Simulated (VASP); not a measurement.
Calculation: LDA (Ceperley-Alder, Perdew-Zunger), VASP's LDA PAW potentials (set 64) (plane waves; VASP).

VASP ran on this input.

POSCAR:
```
WSe2
1
    3.3166100000     0.0000000000     0.0000000000
   -1.6583050000     2.8722690000     0.0000000000
    0.0000000000     0.0000000000    13.7234530000
W Se
2 4
Direct
  0.6666670000   0.3333330000   0.7500000000
  0.3333330000   0.6666670000   0.2500000000
  0.3333330000   0.6666670000   0.8710000000
  0.6666670000   0.3333330000   0.1290000000
  0.6666670000   0.3333330000   0.3710000000
  0.3333330000   0.6666670000   0.6290000000
```

KPOINTS:
```
kpoints
0
G
  9 9 2
0 0 0
```

### INCAR
```
ALGO=Normal
EDIFF=1E-6
ENCUT=300
ISIF=2
ISMEAR=0
LASPH=T
LCHARG=F
LMAXMIX=6
LREAL=F
LWAVE=F
NBANDS=58
NELM=100
PREC=Accurate
SIGMA=0.01
SYSTEM=WSe2
```

POTCAR, in this order: W_sv Se (LDA.64 set). Program: vasp_std.

Output

OSZICAR:
```
       N       E                     dE             d eps       ncg     rms          rms(c)
DAV:   1     0.378947545829E+03    0.37895E+03   -0.18857E+04  2976   0.581E+02
DAV:   2    -0.286357938680E+02   -0.40758E+03   -0.38912E+03  3178   0.213E+02
DAV:   3    -0.502023569828E+02   -0.21567E+02   -0.21205E+02  3316   0.530E+01
DAV:   4    -0.504479747546E+02   -0.24562E+00   -0.24545E+00  3224   0.590E+00
DAV:   5    -0.504506352310E+02   -0.26605E-02   -0.26604E-02  3230   0.608E-01    0.298E+01
DAV:   6    -0.488044841083E+02    0.16462E+01   -0.24101E+00  3132   0.967E+00    0.105E+01
DAV:   7    -0.485764293246E+02    0.22805E+00   -0.98211E-01  2860   0.501E+00    0.601E+00
DAV:   8    -0.483613811042E+02    0.21505E+00   -0.18799E-01  2972   0.276E+00    0.818E-01
DAV:   9    -0.483601640298E+02    0.12171E-02   -0.36932E-02  3190   0.612E-01    0.657E-01
DAV:  10    -0.483598204116E+02    0.34362E-03   -0.12988E-03  3062   0.185E-01    0.153E-01
DAV:  11    -0.483598183600E+02    0.20516E-05   -0.32967E-04  3052   0.691E-02    0.852E-02
DAV:  12    -0.483598132079E+02    0.51521E-05   -0.13621E-05  3220   0.200E-02    0.290E-02
DAV:  13    -0.483598138285E+02   -0.62061E-06   -0.41397E-06  2846   0.769E-03
   1 F= -.48359814E+02 E0= -.48359814E+02  d E =-.516564E-55
```

File OUTCAR:
```
------------------------ aborting loop because EDIFF is reached ----------------------------------------
  FORCE on cell =-STRESS in cart. coord.  units (eV):
  Direction    XX          YY          ZZ          XY          YZ          ZX
  --------------------------------------------------------------------------------------
  Total       -4.2273484     -4.2273498     -2.7052904      0.0000000      0.0000000      0.0000000
  in kB      -51.8078664    -51.8078839    -33.1544290      0.0000000      0.0000000      0.0000000
  external PRESSURE =     -45.5900597 kB  Pullay stress =       0.0000000 kB
  volume of cell :      130.73
      direct lattice vectors                 reciprocal lattice vectors
     3.316610000  0.000000000  0.000000000     0.301512689  0.174078403  0.000000000
    -1.658305000  2.872269000  0.000000000     0.000000000  0.348156806  0.000000000
     0.000000000  0.000000000 13.723453000     0.000000000  0.000000000  0.072867958
 POSITION                                       TOTAL-FORCE (eV/Angst)
 -----------------------------------------------------------------------------------
      1.65831      0.95742     10.29259        -0.000000      0.000000      0.000000
     -0.00000      1.91485      3.43086         0.000000      0.000000      0.000000
     -0.00000      1.91485     11.95313        -0.000000     -0.000000     -0.184661
      1.65831      0.95742      1.77033         0.000000      0.000000      0.184661
      1.65831      0.95742      5.09140        -0.000000      0.000000     -0.184661
     -0.00000      1.91485      8.63205        -0.000000     -0.000000      0.184661
 -----------------------------------------------------------------------------------
    total drift:                                0.000555     -0.000320      0.000743
  FREE ENERGIE OF THE ION-ELECTRON SYSTEM (eV)
  ---------------------------------------------------
  free  energy   TOTEN  =       -48.3598138285 eV

  energy  without entropy=      -48.3598138285  energy(sigma->0) =      -48.35981383
```
(Selected blocks of OUTCAR.)

OUTCAR:
```
 val. band max:        5.3304411421   @ k =   0.0000   0.0000   0.0000

 cond. band min:       6.5658552460   @ k =   0.2222   0.1111   0.0000


 Fermi energy:         5.4386250618

 k-point     1 :       0.0000    0.0000    0.0000
  band No.  band energies     occupation
      1     -68.4618      2.00000
      2     -68.4613      2.00000
      3     -32.9624      2.00000
      4     -32.9621      2.00000
      5     -32.8487      2.00000
      6     -32.8487      2.00000
      7     -32.8487      2.00000
      8     -32.8487      2.00000
      9      -9.6709      2.00000
     10      -9.5593      2.00000
     11      -8.4236      2.00000
     12      -8.2278      2.00000
     13      -1.3501      2.00000
     14      -0.6845      2.00000
     15       2.2156      2.00000
     16       2.6990      2.00000
     17       2.6990      2.00000
     18       2.7059      2.00000
     19       2.7059      2.00000
     20       3.8217      2.00000
     21       3.8217      2.00000
     22       3.8435      2.00000
     23       3.8436      2.00000
     24       4.0131      2.00000
     25       4.4704      2.00000
     26       5.3304      2.00000
     27       8.0266      0.00000
     28       8.0267      0.00000
     29       8.0486      0.00000
     30       8.0486      0.00000
     31       8.2032      0.00000
     32       8.2033      0.00000
     33       8.2974      0.00000
     34       8.2974      0.00000
     35       9.5647      0.00000
     36      10.3068      0.00000
     37      12.7891      0.00000
     38      13.0668      0.00000
     39      13.0783      0.00000
     40      13.8040      0.00000
     41      15.5596      0.00000
     42      15.5596      0.00000
     43      15.8554      0.00000
     44      15.8555      0.00000
     45      16.4404      0.00000
     46      17.1961      0.00000
     47      17.7414      0.00000
     48      17.7414      0.00000
     49      17.8343      0.00000
     50      18.2078      0.00000
     51      18.2079      0.00000
...
```

At this cut-off the stress carries a Pulay error, which pulls relaxed volumes low. Unless said otherwise, spin-orbit coupling is left out, though it shifts the bands of the heavy elements here.

The structure comes from a computed database's WSe2 entry; how it stands against other phases isn't given here. The cell was not relaxed at this level. The run is one of a series of settings (NBANDS = 58 against the base run), some of them coarse on purpose.
